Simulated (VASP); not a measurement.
## A VASP 6.6.1 single-point calculation on LaBi

INCAR

```
PREC = Accurate
IBRION = -1
ISIF = 2
LASPH = .TRUE.
LWAVE = .FALSE.
NELECT = 26.1
NSW = 0
SIGMA = 0.02
EDIFF = 1E-8
LCHARG = .FALSE.
LREAL = .FALSE.
ENCUT = 520
GGA = PE
NELM = 120
ISMEAR = -1
NBANDS = 20
```

KPOINTS

```
KPOINTS created by Atomic Simulation Environment
0
Gamma
6 6 6
0 0 0
```

POSCAR

```
La Bi
 1.0000000000000000
     0.0000000000000000    3.6940207692000002    3.6940207692000002
     3.8606211058000000    0.0000000000000000    3.6940207692000002
     3.8606211058000000    3.6940207692000002    0.0000000000000000
 La  Bi
   1   1
Cartesian
  0.0000000000000000  0.0000000000000000  0.0000000000000000
  1.9303105529000000  1.8470103845999999  1.8470103845999999
```

The recommended PBE PAW datasets give the neutral cell 26 valence electrons.

Command

```
mpirun -np 1 vasp_std
```

OSZICAR

```
N       E                     dE             d eps       ncg     rms          rms(c)
DAV:   1     0.285968339074E+03    0.28597E+03   -0.11070E+04  1200   0.158E+03
DAV:   2     0.276775707437E+02   -0.25829E+03   -0.24945E+03  1580   0.324E+02
DAV:   3    -0.731940415602E+01   -0.34997E+02   -0.34223E+02  1456   0.165E+02
DAV:   4    -0.959456856718E+01   -0.22752E+01   -0.22623E+01  2168   0.393E+01
DAV:   5    -0.969331910068E+01   -0.98751E-01   -0.97933E-01  1996   0.609E+00    0.307E+00
DAV:   6    -0.942226299406E+01    0.27106E+00   -0.64400E-01  2272   0.325E+00    0.176E+00
DAV:   7    -0.938017826642E+01    0.42085E-01   -0.29812E-01  2144   0.308E+00    0.637E-01
DAV:   8    -0.938933920695E+01   -0.91609E-02   -0.30107E-02  2300   0.153E+00    0.268E-01
DAV:   9    -0.939021726916E+01   -0.87806E-03   -0.41477E-03  1820   0.679E-01    0.606E-02
DAV:  10    -0.939029965832E+01   -0.82389E-04   -0.39097E-04  2288   0.163E-01    0.370E-02
DAV:  11    -0.939037862955E+01   -0.78971E-04   -0.48353E-04  1920   0.167E-01    0.219E-02
DAV:  12    -0.939036311538E+01    0.15514E-04   -0.10255E-04  1868   0.897E-02    0.457E-03
DAV:  13    -0.939036446381E+01   -0.13484E-05   -0.79997E-06  2028   0.165E-02    0.206E-03
DAV:  14    -0.939036453186E+01   -0.68049E-07   -0.26945E-06  1800   0.116E-02    0.895E-04
DAV:  15    -0.939036460835E+01   -0.76486E-07   -0.33139E-07  2212   0.438E-03    0.447E-04
DAV:  16    -0.939036459311E+01    0.15240E-07   -0.26277E-08  1496   0.116E-03    0.236E-04
DAV:  17    -0.939036457212E+01    0.20988E-07   -0.74275E-09  1624   0.721E-04    0.613E-05
DAV:  18    -0.939036457369E+01   -0.15671E-08   -0.77813E-10  1548   0.329E-04
   1 F= -.93903646E+01 E0= -.93892842E+01  d E =-.216076E-02
```

From OUTCAR

```
k-points           NKPTS =     30   k-points in BZ     NKDIM =     30   number of bands    NBANDS=     20

   NELECT =      26.1000    total number of electrons

   dimension x,y,z NGX =    40 NGY =   40 NGZ =   40
   dimension x,y,z NGXF=    80 NGYF=   80 NGZF=   80

  energy-cutoff  :      520.00
  volume of cell :      105.36
      direct lattice vectors                 reciprocal lattice vectors
     0.000000000  3.694020769  3.694020769    -0.129512839  0.135353868  0.135353868
     3.860621106  0.000000000  3.694020769     0.129512839 -0.135353868  0.135353868
     3.860621106  3.694020769  0.000000000     0.129512839  0.135353868 -0.135353868

 k-points in reciprocal lattice and weights: KPOINTS created by Atomic Simulation Env
   0.00000000  0.00000000  0.00000000       0.005
   0.16666667  0.00000000  0.00000000       0.037
   0.33333333  0.00000000  0.00000000       0.037
   0.50000000 -0.00000000 -0.00000000       0.019
   0.16666667  0.16666667  0.00000000       0.019
   0.33333333  0.16666667  0.00000000       0.074
   0.50000000  0.16666667  0.00000000       0.074
  -0.33333333  0.16666667  0.00000000       0.074
   ...

 E-fermi :   4.3415

 k-point     1 :       0.0000    0.0000    0.0000
  band No.  band energies     occupation
      1     -29.7370      2.00000
      2     -17.8682      2.00000
      3     -17.8682      2.00000
      4     -17.8661      2.00000
      5     -17.8280      2.00000
      6     -17.8276      2.00000
      7     -13.3610      2.00000
      8     -13.3610      2.00000
      9     -13.3559      2.00000
     10      -6.2475      2.00000
     11       2.2227      2.00000
     12       2.2811      2.00000
     13       2.2811      2.00000
     14       4.2950      1.82176
     15       5.0081      0.00000
     16       5.0180      0.00000
     17       5.0180      0.00000
     18       5.0696      0.00000
     19       5.0757      0.00000
     20       5.0757      0.00000

 k-point     2 :       0.1667    0.0000    0.0000
  band No.  band energies     occupation
      1     -29.7365      2.00000
      2     -17.8671      2.00000
      3     -17.8661      2.00000
      4     -17.8624      2.00000
      5     -17.8279      2.00000
      6     -17.8276      2.00000
      7     -13.3912      2.00000
      8     -13.3650      2.00000
      9     -13.3619      2.00000
     10      -6.1733      2.00000
     11       2.0019      2.00000
     12       2.3145      2.00000
     13       2.3670      2.00000
     14       4.6650      0.00000
     15       4.9861      0.00000
     16       5.0087      0.00000
     17       5.0089      0.00000
     18       5.0646      0.00000
     19       5.0681      0.00000
     20       5.0757      0.00000

 k-point     3 :       0.3333    0.0000    0.0000
  band No.  band energies     occupation
      1     -29.7355      2.00000
      2     -17.8649      2.00000
      3     -17.8638      2.00000
      4     -17.8531      2.00000
      5     -17.8278      2.00000
      6     -17.8278      2.00000
      7     -13.4532      2.00000
      8     -13.3730      2.00000
      9     -13.3713      2.00000
     10      -6.0276      2.00000
     11       1.8169      2.00000
     12       2.4331      2.00000
     13       2.5280      2.00000
     14       4.8629      0.00000
     15       4.9567      0.00000
     16       4.9812      0.00000
     17       4.9951      0.00000
     18       5.0616      0.00000
     19       5.0658      0.00000
     20       5.0765      0.00000

 ...

  Total       -0.1336612     -0.0370764     -0.0370764      0.0000000      0.0000000     -0.0000000
  in kB       -2.0324976     -0.5637960     -0.5637960      0.0000000      0.0000000     -0.0000000
  external PRESSURE =      -1.0533632 kB  Pullay stress =       0.0000000 kB

 POSITION                                       TOTAL-FORCE (eV/Angst)
 -----------------------------------------------------------------------------------
      0.00000      0.00000      0.00000         0.000000      0.000000      0.000000
      1.93031      1.84701      1.84701        -0.000000     -0.000000     -0.000000
 -----------------------------------------------------------------------------------
    total drift:                                0.000000      0.000000      0.000000

  FREE ENERGIE OF THE ION-ELECTRON SYSTEM (eV)
  ---------------------------------------------------
  free  energy   TOTEN  =        -9.3903645737 eV

  energy  without entropy=       -9.3882038097  energy(sigma->0) =       -9.38928419
```

It converged. Results: pressure -0.1 GPa.

The cell is charged and sits in a uniform background.

On sound settings PBE gives a gap of 1.21 eV on its mesh and a pressure of -1.1 GPa for the intended cell.

The run took about 1.8 min on one core of a shared host (Intel Xeon Platinum 8488C) and held 0.28 GiB at most.
